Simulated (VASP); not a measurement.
Level of theory: PBEsol GGA, VASP's PBE PAW potentials (set 64) (plane waves; VASP 6.6.1).

VASP input:

POSCAR:
```
Ti
1
    1.4487519945    -2.5093121178     0.0000000000
    1.4487519945     2.5093121178     0.0000000000
    0.0000000000     0.0000000000     4.5915947397
Ti
2
Direct
  0.3333330000   0.6666670000   0.2500000000
  0.6666670000   0.3333330000   0.7500000000
```

### INCAR
```
# general
SYSTEM =Ti
PREC   =Accurate
ENCUT  =520   # plane-wave cut-off (eV)
LREAL  =.False.   # projection in real space or not
LASPH  =.True.
ICHARG =11   # fixed density

# electronic loop
EDIFF  =1E-7
NELM   =100
ALGO   =Normal   # blocked Davidson
LMAXMIX=4   # l cut-off of mixed one-centre charges

# smearing
ISMEAR =0
SIGMA  =0.05   # width (eV)

# functional
GGA    =PS

# output
LWAVE  =.False.
LCHARG =.False.
LORBIT =11   # lm-projected
```

### KPOINTS
```
k-points along high-symmetry lines
10
Line-mode
Reciprocal
  0.000000   0.000000   0.000000 ! GAMMA
 -0.000000   0.500000   0.000000 ! M

 -0.000000   0.500000   0.000000 ! M
 -0.333333   0.666667   0.000000 ! K

 -0.333333   0.666667   0.000000 ! K
  0.000000   0.000000   0.000000 ! GAMMA

  0.000000   0.000000   0.000000 ! GAMMA
  0.000000   0.000000   0.500000 ! A

  0.000000   0.000000   0.500000 ! A
 -0.000000   0.500000   0.500000 ! L

 -0.000000   0.500000   0.500000 ! L
 -0.333333   0.666667   0.500000 ! H

 -0.333333   0.666667   0.500000 ! H
  0.000000   0.000000   0.500000 ! A

 -0.000000   0.500000   0.500000 ! L
 -0.000000   0.500000   0.000000 ! M

 -0.333333   0.666667   0.500000 ! H
 -0.333333   0.666667   0.000000 ! K
```

POTCAR, in this order: Ti_sv (PBE.64 set). Program: vasp_std. Read from the step before: CHGCAR.

The run wrote:

### OUTCAR
```
 ion  position               nearest neighbor table
   1  0.333  0.667  0.250-   2 2.84   2 2.84   2 2.84   2 2.84   2 2.84   2 2.84
   2  0.667  0.333  0.750-   1 2.84   1 2.84   1 2.84   1 2.84   1 2.84   1 2.84
  LATTYP: Found a hexagonal cell.
 ALAT       =     2.8975040373
 C/A-ratio  =     1.5846724217
 Subroutine PRICEL returns:
 Original cell was already a primitive cell.
 Subroutine GETGRP returns: Found 24 space group operations
The static configuration has the point symmetry D_3d.
 The point group associated with its full space group is D_6h.
The dynamic configuration has the point symmetry D_3d.
 Subroutine INISYM returns: Found 24 space group operations
   k-points           NKPTS =     90   k-points in BZ     NKDIM =     90   number of bands    NBANDS=     16
   number of dos      NEDOS =    301   number of ions     NIONS =      2
   total plane-waves  NPLWV =  20736
   dimension x,y,z NGX =    24 NGY =   24 NGZ =   36
   dimension x,y,z NGXF=    48 NGYF=   48 NGZF=   72
   ions per type =               2
   PREC   = accura    normal or accurate (medium, high low for compatibility)
   ISTART =      0    job   : 0-new  1-cont  2-samecut
   ICHARG =     11    charge: 1-file 2-atom 10-const
   ISPIN  =      1    spin polarized calculation?
   LNONCOLLINEAR =      F non collinear calculations
   LSORBIT =      F    spin-orbit coupling
...
```

OSZICAR:
```
       N       E                     dE             d eps       ncg     rms          rms(c)
DAV:   1     0.250940734587E+03    0.25094E+03   -0.13851E+04  2880   0.192E+03
DAV:   2     0.133221782650E+02   -0.23762E+03   -0.23607E+03  3000   0.496E+02
DAV:   3    -0.153329915306E+02   -0.28655E+02   -0.28340E+02  5600   0.137E+02
DAV:   4    -0.166853854900E+02   -0.13524E+01   -0.13520E+01  3056   0.312E+01
DAV:   5    -0.167657665384E+02   -0.80381E-01   -0.80381E-01  4664   0.519E+00
DAV:   6    -0.167663703610E+02   -0.60382E-03   -0.60382E-03  3112   0.551E-01
DAV:   7    -0.167663913130E+02   -0.20952E-04   -0.20953E-04  4848   0.921E-02
DAV:   8    -0.167663916578E+02   -0.34480E-06   -0.34451E-06  3128   0.924E-03
DAV:   9    -0.167663916800E+02   -0.22133E-07   -0.21005E-07  3024   0.185E-03
   1 F= -.16766392E+02 E0= -.16764082E+02  d E =-.461993E-02
```

**OUTCAR**
```
 val. band max:        8.6957168033   @ k =  -0.3333   0.6667   0.2222

 cond. band min:       8.7168603781   @ k =   0.0000   0.0000   0.5000



 k-point     1 :       0.0000    0.0000    0.0000
  band No.  band energies     occupation
      1     -47.9309      2.00000
      2     -47.7673      2.00000
      3     -24.6737      2.00000
      4     -23.9332      2.00000
      5     -23.9331      2.00000
      6     -23.8580      2.00000
      7     -23.8184      2.00000
      8     -23.8184      2.00000
      9       2.3294      2.00000
     10       5.8382      2.00000
     11       9.4285      0.00000
     12       9.4285      0.00000
     13       9.5217      0.00000
     14       9.5486      0.00000
     15       9.9582      0.00000
     16       9.9582      0.00000

 k-point     2 :       0.0000    0.0556    0.0000
  band No.  band energies     occupation
      1     -47.9272      2.00000
      2     -47.7658      2.00000
      3     -24.6659      2.00000
      4     -23.9494      2.00000
      5     -23.9386      2.00000
      6     -23.8613      2.00000
      7     -23.8353      2.00000
      8     -23.8204      2.00000
      9       2.4201      2.00000
     10       5.9109      2.00000
     11       9.2281      0.00000
     12       9.3298      0.00000
     13       9.4935      0.00000
     14       9.7107      0.00000
     15       9.9107      0.00000
     16      10.0161      0.00000

 k-point     3 :       0.0000    0.1111    0.0000
  band No.  band energies     occupation
      1     -47.9165      2.00000
      2     -47.7617      2.00000
      3     -24.6428      2.00000
      4     -23.9963      2.00000
      5     -23.9540      2.00000
      6     -23.8838      2.00000
      7     -23.8712      2.00000
      8     -23.8266      2.00000
      9       2.6868      2.00000
     10       6.1161      2.00000
     11       8.8872      0.00000
     12       8.9277      0.00000
     13       9.6852      0.00000
     14       9.7539      0.00000
...
```

The density is held fixed in this step and the k-points lie only along lines, so its total energy, stress, Fermi level and occupations aren't those of the crystal. Ti is a metal: the "val. band max" and "cond. band min" are only the highest filled and lowest empty levels among these k-points, not the edges of a gap.

The compound is Ti in the hcp structure. It was relaxed first, which changed the volume by -5 %.
